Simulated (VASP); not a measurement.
Consider the following.

```
Re
1.0
    1.37845    -2.38755     0.00000
    1.37845     2.38755     0.00000
    0.00000     0.00000     4.46652
Re
2
Cartesian
  1.37845   0.79585   1.11663
  1.37845  -0.79585   3.34989
```

Computed with r2SCAN meta-GGA, VASP's PBE PAW potentials (set 64) (plane waves; VASP). Run with 480 eV cut-off, 18×18×10 Γ-centred mesh, first-order Methfessel-Paxton smearing of 0.10 eV, potentials Re.

Each row applies one change to this cell, which was relaxed at other settings and keeps the small stress of the first row; at a fixed cut-off the stress holds a Pulay part, so it need not integrate to ΔE exactly. Stress is in GPa, positive when the cell is compressed.

```json
[
 {"change": "none", "ΔE (meV/atom)": "0.0", "σxx": "0.22", "σyy": "0.22", "σzz": "-0.44", "largest shear component, with its sign (GPa)": "0.00", "largest force (eV/Å)": "0.000"},
 {"change": "uniaxial strain of +0.5 % along z", "ΔE (meV/atom)": "1.0", "σxx": "-0.93", "σyy": "-0.93", "σzz": "-4.03", "largest shear component, with its sign (GPa)": "0.00", "largest force (eV/Å)": "0.000"},
 {"change": "uniaxial strain of -0.5 % along z", "ΔE (meV/atom)": "0.7", "σxx": "1.39", "σyy": "1.39", "σzz": "3.31", "largest shear component, with its sign (GPa)": "0.00", "largest force (eV/Å)": "0.000"},
 {"change": "uniaxial strain of +1.0 % along z", "ΔE (meV/atom)": "3.7", "σxx": "-2.01", "σyy": "-2.01", "σzz": "-7.47", "largest shear component, with its sign (GPa)": "0.00", "largest force (eV/Å)": "0.000"},
 {"change": "uniaxial strain of -1.0 % along z", "ΔE (meV/atom)": "3.2", "σxx": "2.60", "σyy": "2.60", "σzz": "7.15", "largest shear component, with its sign (GPa)": "0.00", "largest force (eV/Å)": "0.000"},
 {"change": "uniaxial strain of +1.5 % along z", "ΔE (meV/atom)": "7.9", "σxx": "-3.09", "σyy": "-3.09", "σzz": "-10.73", "largest shear component, with its sign (GPa)": "0.00", "largest force (eV/Å)": "0.000"},
 {"change": "uniaxial strain of -1.5 % along z", "ΔE (meV/atom)": "___", "σxx": "___", "σyy": "___", "σzz": "___", "largest shear component, with its sign (GPa)": "___", "largest force (eV/Å)": "___"},
 {"change": "uniaxial strain of +2.0 % along z", "ΔE (meV/atom)": "13.5", "σxx": "-4.16", "σyy": "-4.16", "σzz": "-13.86", "largest shear component, with its sign (GPa)": "0.00", "largest force (eV/Å)": "0.000"},
 {"change": "uniaxial strain of -2.0 % along z", "ΔE (meV/atom)": "___", "σxx": "___", "σyy": "___", "σzz": "___", "largest shear component, with its sign (GPa)": "___", "largest force (eV/Å)": "___"},
 {"change": "uniaxial strain of +2.5 % along z", "ΔE (meV/atom)": "20.5", "σxx": "-5.11", "σyy": "-5.11", "σzz": "-16.94", "largest shear component, with its sign (GPa)": "0.00", "largest force (eV/Å)": "0.000"},
 {"change": "uniaxial strain of -2.5 % along z", "ΔE (meV/atom)": "20.9", "σxx": "6.96", "σyy": "6.96", "σzz": "18.56", "largest shear component, with its sign (GPa)": "0.00", "largest force (eV/Å)": "0.000"},
 {"change": "uniaxial strain of +3.0 % along z", "ΔE (meV/atom)": "28.9", "σxx": "-5.99", "σyy": "-5.99", "σzz": "-20.02", "largest shear component, with its sign (GPa)": "0.00", "largest force (eV/Å)": "0.000"},
 {"change": "uniaxial strain of -3.0 % along z", "ΔE (meV/atom)": "30.4", "σxx": "8.53", "σyy": "8.53", "σzz": "22.68", "largest shear component, with its sign (GPa)": "0.00", "largest force (eV/Å)": "0.000"}
]
```

### Question
Complete the blanks.

### Answer

- uniaxial strain of -1.5 % along z, ΔE (meV/atom): 7.4
- uniaxial strain of -1.5 % along z, σxx: 3.97
- uniaxial strain of -1.5 % along z, σyy: 3.97
- uniaxial strain of -1.5 % along z, σzz: 10.89
- uniaxial strain of -1.5 % along z, largest shear component, with its sign (GPa): 0.00
- uniaxial strain of -1.5 % along z, largest force (eV/Å): 0.000
- uniaxial strain of -2.0 % along z, ΔE (meV/atom): 13.3
- uniaxial strain of -2.0 % along z, σxx: 5.45
- uniaxial strain of -2.0 % along z, σyy: 5.45
- uniaxial strain of -2.0 % along z, σzz: 14.62
- uniaxial strain of -2.0 % along z, largest shear component, with its sign (GPa): 0.00
- uniaxial strain of -2.0 % along z, largest force (eV/Å): 0.000

Failed runs are left out, and for metals the shear rows, which the mesh's noise covers.

The compound is Re in the hcp structure.
